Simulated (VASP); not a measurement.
Method: LDA (Ceperley-Alder, Perdew-Zunger), VASP's LDA PAW potentials (set 64) (plane waves; VASP).

Input for VASP

KPOINTS:
```
Automatic mesh
0
Gamma
5 5 5
0 0 0
```

### INCAR
```
SYSTEM = Ag2O
PREC = Accurate; ENCUT = 620; LREAL = .FALSE.
LASPH = .TRUE.
EDIFF = 1E-6; NELM = 100; ALGO = Normal
LMAXMIX = 4
ISMEAR = 0; SIGMA = 0.05
IBRION = 2; NSW = 40; ISIF = 3
EDIFFG = -0.02; PSTRESS = 200
LWAVE = .FALSE.; LCHARG = .FALSE.
```

File POSCAR:
```
Ag2O
1.0
  4.5176737422   0.0000000000   0.0000000000
  0.0000000000   4.5176737422   0.0000000000
  0.0000000000   0.0000000000   4.5176737422
Ag O
4 2
direct
  0.7500000000   0.2500000000   0.7500000000
  0.2500000000   0.7500000000   0.7500000000
  0.7500000000   0.7500000000   0.2500000000
  0.2500000000   0.2500000000   0.2500000000
  0.0000000000   0.0000000000   0.0000000000
  0.5000000000   0.5000000000   0.5000000000
```

POTCAR, in this order: Ag O (LDA.64 set). Program: vasp_std.

Output of the run:

### OSZICAR
```
       N       E                     dE             d eps       ncg     rms          rms(c)
DAV:   1     0.446394720591E+03    0.44639E+03   -0.32740E+04   660   0.193E+03
DAV:   2    -0.464803315034E+01   -0.45104E+03   -0.43809E+03   719   0.412E+02
DAV:   3    -0.302845048872E+02   -0.25636E+02   -0.25385E+02   733   0.979E+01
DAV:   4    -0.305823805431E+02   -0.29788E+00   -0.29750E+00   734   0.114E+01
DAV:   5    -0.305847656123E+02   -0.23851E-02   -0.23840E-02   750   0.976E-01    0.295E+01
DAV:   6    -0.266878179494E+02    0.38969E+01   -0.22845E+01   806   0.384E+01    0.166E+01
DAV:   7    -0.265032864199E+02    0.18453E+00   -0.20701E+00   700   0.124E+01    0.117E+01
DAV:   8    -0.265584421903E+02   -0.55156E-01   -0.11122E+00   702   0.568E+00    0.384E+00
DAV:   9    -0.264611494401E+02    0.97293E-01   -0.27856E-01   824   0.352E+00    0.111E+00
DAV:  10    -0.264585932039E+02    0.25562E-02   -0.48031E-02   685   0.125E+00    0.196E-01
DAV:  11    -0.264586099150E+02   -0.16711E-04   -0.43065E-04   740   0.140E-01    0.115E-01
DAV:  12    -0.264586135360E+02   -0.36210E-05   -0.68678E-05   856   0.526E-02    0.754E-02
DAV:  13    -0.264586061039E+02    0.74320E-05   -0.27463E-05   819   0.430E-02    0.599E-03
DAV:  14    -0.264586063606E+02   -0.25664E-06   -0.21986E-06   541   0.885E-03
   1 F= -.14948906E+02 E0= -.14948906E+02  d E =-.149489E+02
       N       E                     dE             d eps       ncg     rms          rms(c)
DAV:   1    -0.398522299946E+02   -0.13394E+02   -0.25390E+02   716   0.122E+02    0.279E+01
DAV:   2    -0.249931548982E+02    0.14859E+02   -0.63719E+01   713   0.572E+01    0.921E+00
DAV:   3    -0.247965232989E+02    0.19663E+00   -0.11643E+00   728   0.675E+00    0.615E+00
DAV:   4    -0.246863098474E+02    0.11021E+00   -0.12478E-01   744   0.390E+00    0.121E+00
DAV:   5    -0.246804225586E+02    0.58873E-02   -0.40473E-02   697   0.141E+00    0.414E-01
DAV:   6    -0.246794030479E+02    0.10195E-02   -0.90722E-03   692   0.554E-01    0.208E-01
DAV:   7    -0.246794490689E+02   -0.46021E-04   -0.30340E-04   679   0.131E-01    0.982E-02
DAV:   8    -0.246794920516E+02   -0.42983E-04   -0.55479E-05   674   0.524E-02    0.134E-02
DAV:   9    -0.246794904812E+02    0.15704E-05   -0.28163E-06   500   0.140E-02    0.686E-03
DAV:  10    -0.246794902679E+02    0.21326E-06   -0.16456E-06   443   0.724E-03
   2 F= -.14702592E+02 E0= -.14702592E+02  d E =0.246314E+00
       N       E                     dE             d eps       ncg     rms          rms(c)
DAV:   1    -0.311618558418E+02   -0.64824E+01   -0.90904E+01   677   0.775E+01    0.163E+01
DAV:   2    -0.261827231568E+02    0.49791E+01   -0.18732E+01   716   0.305E+01    0.962E+00
DAV:   3    -0.260489533824E+02    0.13377E+00   -0.39013E-01   687   0.557E+00    0.678E+00
DAV:   4    -0.260025662074E+02    0.46387E-01   -0.63237E-02   673   0.175E+00    0.149E+00
DAV:   5    -0.259979546868E+02    0.46115E-02   -0.11219E-02   700   0.105E+00    0.102E-01
DAV:   6    -0.259980327522E+02   -0.78065E-04   -0.96002E-04   683   0.185E-01    0.818E-02
DAV:   7    -0.259980524575E+02   -0.19705E-04   -0.27010E-04   722   0.899E-02    0.321E-02
DAV:   8    -0.259980378500E+02    0.14607E-04   -0.58903E-05   707   0.473E-02    0.112E-02
DAV:   9    -0.259980376889E+02    0.16112E-06   -0.39147E-06   610   0.144E-02
   3 F= -.15119703E+02 E0= -.15119703E+02  d E =-.170796E+00
       N       E                     dE             d eps       ncg     rms          rms(c)
DAV:   1    -0.259847254128E+02    0.13312E-01   -0.22455E-02   695   0.119E+00    0.246E-01
DAV:   2    -0.259834333164E+02    0.12921E-02   -0.51536E-03   710   0.514E-01    0.121E-01
DAV:   3    -0.259834094431E+02    0.23873E-04   -0.67156E-05   681   0.612E-02    0.812E-02
DAV:   4    -0.259833986609E+02    0.10782E-04   -0.16433E-05   683   0.281E-02    0.641E-03
DAV:   5    -0.259833983080E+02    0.35293E-06   -0.20003E-06   390   0.103E-02
   4 F= -.15119796E+02 E0= -.15119796E+02  d E =-.170889E+00
```

### OUTCAR
```
------------------------ aborting loop because EDIFF is reached ----------------------------------------
  FORCE on cell =-STRESS in cart. coord.  units (eV):
  Direction    XX          YY          ZZ          XY          YZ          ZX
  --------------------------------------------------------------------------------------
  Total       10.8656947     10.8656947     10.8656947      0.0000000      0.0000000     -0.0000000
  in kB      200.0385130    200.0385130    200.0385130      0.0000000      0.0000000     -0.0000000
  external PRESSURE =       0.0385130 kB  Pullay stress =     200.0000000 kB
  volume of cell :       87.03
      direct lattice vectors                 reciprocal lattice vectors
     4.431507493 -0.000000000  0.000000000     0.225656845  0.000000000  0.000000000
    -0.000000000  4.431507493 -0.000000000     0.000000000  0.225656845  0.000000000
    -0.000000000 -0.000000000  4.431507493    -0.000000000  0.000000000  0.225656845
  FREE ENERGIE OF THE ION-ELECTRON SYSTEM (eV)
  ---------------------------------------------------
  free  energy   TOTEN  =       -25.9833983080 eV

  energy  without entropy=      -25.9833983080  energy(sigma->0) =      -25.98339831
  enthalpy is  TOTEN    =       -15.1197955388 eV   P V=       10.8636027692

 reached required accuracy - stopping structural energy minimisation
```
(Selected blocks of OUTCAR.)

File CONTCAR:
```
Ag2O
   1.00000000000000
     4.4315074928512503   -0.0000000000000000    0.0000000000000000
    -0.0000000000000000    4.4315074928512503   -0.0000000000000000
    -0.0000000000000000   -0.0000000000000000    4.4315074928512503
  Ag              O
     4     2
Direct
     0.7500000000000000    0.2500000000000000    0.7500000000000000
     0.2500000000000000    0.7500000000000000    0.7500000000000000
     0.7500000000000000    0.7500000000000000    0.2500000000000000
     0.2500000000000000    0.2500000000000000    0.2500000000000000
     1.0000000000000000    0.0000000000000000    1.0000000000000000
     0.5000000000000000    0.5000000000000000    0.5000000000000000
```

Energy and stress use the plane-wave basis of the starting cell.

The compound is Ag2O in the cuprite structure. This run relaxes it under an external pressure of 20 GPa. Symmetry was kept, so distortions that lower it aren't found.
